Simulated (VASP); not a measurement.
Method: PBEsol GGA, VASP's PBE PAW potentials (set 64) (plane waves; VASP).

The input files of a VASP run:

POSCAR:
```
Cl
2.9913680
  0.0000000000   0.7071068346   0.7071068346
  0.7071068346   0.0000000000   0.7071068346
  0.7071068346   0.7071068346   0.0000000000
Cl
1
Direct
  0.0000000000   0.0000000000   0.0000000000
```

### KPOINTS
```
k-points along high-symmetry lines
15
Line-mode
Reciprocal
  0.000000   0.000000   0.000000 ! GAMMA
  0.500000   0.000000   0.500000 ! X

  0.500000   0.000000   0.500000 ! X
  0.625000   0.250000   0.625000 ! U

  0.375000   0.375000   0.750000 ! K
  0.000000   0.000000   0.000000 ! GAMMA

  0.000000   0.000000   0.000000 ! GAMMA
  0.500000   0.500000   0.500000 ! L

  0.500000   0.500000   0.500000 ! L
  0.500000   0.250000   0.750000 ! W

  0.500000   0.250000   0.750000 ! W
  0.500000   0.000000   0.500000 ! X
```

INCAR:
```
ALGO=Normal
EDIFF=1E-7
ENCUT=400
GGA=PS
ICHARG=11
ISMEAR=0
LASPH=.TRUE.
LCHARG=.FALSE.
LORBIT=11
LREAL=.FALSE.
LWAVE=.FALSE.
NELM=100
PREC=Accurate
SIGMA=0.05
SYSTEM=Cl
```

POTCAR, in this order: Cl (PBE.64 set). Program: vasp_std. Read from the step before: CHGCAR.

The resulting files:

**OSZICAR**
```
       N       E                     dE             d eps       ncg     rms          rms(c)
DAV:   1     0.180257957201E+02    0.18026E+02   -0.27701E+03  1288   0.618E+02
DAV:   2    -0.191148160354E+00   -0.18217E+02   -0.17603E+02  1743   0.104E+02
DAV:   3    -0.566828305011E+00   -0.37568E+00   -0.37386E+00  1652   0.169E+01
DAV:   4    -0.567843488729E+00   -0.10152E-02   -0.10152E-02  2226   0.841E-01
DAV:   5    -0.567843762921E+00   -0.27419E-06   -0.27385E-06  1666   0.108E-02
DAV:   6    -0.567843763484E+00   -0.56286E-09   -0.41972E-09  2156   0.398E-04
   1 F= -.56784376E+00 E0= -.56724798E+00  d E =-.119156E-02
```

File OUTCAR:
```
 val. band max:        3.5809673254   @ k =   0.2857   0.2857   0.2857

 cond. band min:       3.6412560863   @ k =   0.0714   0.0714   0.0714



 k-point     1 :       0.0000    0.0000    0.0000
  band No.  band energies     occupation
      1     -13.0688      2.00000
      2       4.0465      0.00000
      3       4.0465      0.00000
      4       4.0465      0.00000
      5      13.5600      0.00000
      6      17.0138      0.00000
      7      17.0138      0.00000

 k-point     2 :       0.0357    0.0000    0.0357
  band No.  band energies     occupation
      1     -13.0425      2.00000
      2       3.9508      0.00000
      3       4.0101      0.00000
      4       4.0101      0.00000
      5      13.6741      0.00000
      6      16.8587      0.00000
      7      17.0884      0.00000

 k-point     3 :       0.0714    0.0000    0.0714
  band No.  band energies     occupation
      1     -12.9639      2.00000
      2       3.6792      0.00847
      3       3.9050      0.00000
      4       3.9050      0.00000
      5      13.9908      0.00000
      6      16.4486      0.00000
      7      17.3096      0.00000

 k-point     4 :       0.1071    0.0000    0.1071
  band No.  band energies     occupation
      1     -12.8346      2.00000
      2       3.2690      2.00000
      3       3.7411      0.00001
      4       3.7411      0.00001
      5      14.4318      0.00000
      6      15.8934      0.00000
      7      17.6666      0.00000

 k-point     5 :       0.1429    0.0000    0.1429
  band No.  band energies     occupation
      1     -12.6571      2.00000
      2       2.7629      2.00000
      3       3.5330      1.86750
      4       3.5330      1.86750
      5      14.8441      0.00000
      6      15.2817      0.00000
      7      18.1446      0.00000

 k-point     6 :       0.1786    0.0000    0.1786
  band No.  band energies     occupation
      1     -12.4352      2.00000
      2       2.1987      2.00000
...
```

The density is held fixed in this step, so its total energy and stress have no physical meaning. The run is without spin polarisation and gives a metal: the printed band edges are only levels next to the Fermi level at the sampled k-points, not the edges of a gap. The Fermi level and occupations here come from the k-points of the path, not from a full mesh.

The structure was generated: Cl was put into the fcc type (Fm-3m), which need not be its known phase. It was relaxed first, which changed the volume by -11 %.
